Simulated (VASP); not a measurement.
The cell holds one MgS (rock salt) (100) slab, with vacuum along c, ions free to move until forces fall under 0.03 eV/Å, no reconstruction beyond this cell, dipole correction on. Ionisation potential and electron affinity count from the cell's own band edges, surface states included.

Input:

```
MgS
1.0
    3.69295     0.00000     0.00000
    0.00000     3.69295     0.00000
    0.00000     0.00000    25.51048
Mg S
4 4
Cartesian
  0.00000   1.84647   8.97197
  1.84647   0.00000  11.36575
  0.00000   1.84647  14.14472
  1.84647   0.00000  16.53851
  0.00000   1.84647  11.48646
  1.84647   0.00000   8.74684
  0.00000   1.84647  16.76364
  1.84647   0.00000  14.02402
```

The numbers are results of PBE GGA, VASP's PBE PAW potentials (set 64) (plane waves; VASP 6.6.1), not measurements. Settings: 400 eV cut-off, 6×6×1 Γ-centred mesh, Gaussian smearing of 0.050 eV, potentials Mg S.

Slab and bulk use different k-meshes, so the surface energy is good to a few per cent at best.

Predict its surface energy, ionisation potential, electron affinity.

The surface energy is 0.40 J/m² and the ionisation potential is 5.61 eV. The electron affinity comes out as 2.71 eV.

The cell is a thin slab with vacuum, built from MgS (rock salt): (100) face.
